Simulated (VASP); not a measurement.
## GaN in VASP 6.6.1, single-point calculation

INCAR

```
GGA = PE
LREAL = .FALSE.
LASPH = .TRUE.
NELM = 53
NSW = 0
PREC = Accurate
EDIFF = 1E-7
IBRION = -1
SIGMA = 0.02
ISIF = 2
ISMEAR = -1
ENCUT = 100
NBANDS = 16
LWAVE = .FALSE.
LCHARG = .FALSE.
```

KPOINTS

```
KPOINTS created by Atomic Simulation Environment
0
Gamma
10 10 10
0 0 0
```

POSCAR

```
Ga N
 1.0000000000000000
     0.0000000000000000    2.1928558436999999    2.0342577100999999
     2.1928558436999999    0.0000000000000000    2.0342577100999999
     2.1928558436999999    2.1928558436999999    0.0000000000000000
 Ga  N
   1   1
Cartesian
  0.0000000000000000  0.0000000000000000  0.0000000000000000
  2.1928558436999999  2.1928558436999999  2.0342577101000003
```

The recommended PBE PAW datasets give the neutral cell 18 valence electrons.

Command

```
mpirun -np 1 vasp_std
```

OSZICAR

```
N       E                     dE             d eps       ncg     rms          rms(c)
DAV:   1     0.832511933041E+02    0.83251E+02   -0.34724E+03  3760   0.387E+02
DAV:   2     0.668550990601E+02   -0.16396E+02   -0.15742E+02  3880   0.756E+01
DAV:   3     0.667834928332E+02   -0.71606E-01   -0.71597E-01  3600   0.444E+00
DAV:   4     0.667834588513E+02   -0.33982E-04   -0.33983E-04  3752   0.974E-02
```

Standard output (part)

```
POSCAR found type information on POSCAR GaN
 POSCAR found :  2 types and       2 ions
 LDA part: xc-table for (Slater+PW92), standard interpolation
 POSCAR, INCAR and KPOINTS ok, starting setup
 WAVECAR not read
 entering main loop
|     EEEEEEE  RRRRRR   RRRRRR   OOOOOOO  RRRRRR      ###     ###     ###     |
|     E        R     R  R     R  O     O  R     R     ###     ###     ###     |
|     E        R     R  R     R  O     O  R     R     ###     ###     ###     |
|     EEEEE    RRRRRR   RRRRRR   O     O  RRRRRR       #       #       #      |
|     E        R    R   R    R   O     O  R    R      ###     ###     ###     |
|     EEEEEEE  R     R  R     R  OOOOOOO  R     R     ###     ###     ###     |
|     EDDAV: Call to ZHEGV failed. Returncode = 1 2 16                        |
|       ---->  I REFUSE TO CONTINUE WITH THIS SICK JOB ... BYE!!! <----       |
```

VASP stopped with an error.

The fault: cutoff far too low.

The run took about 1.7 s on one core of a shared host (Intel Xeon Platinum 8488C) and held 0.1 GiB at most.
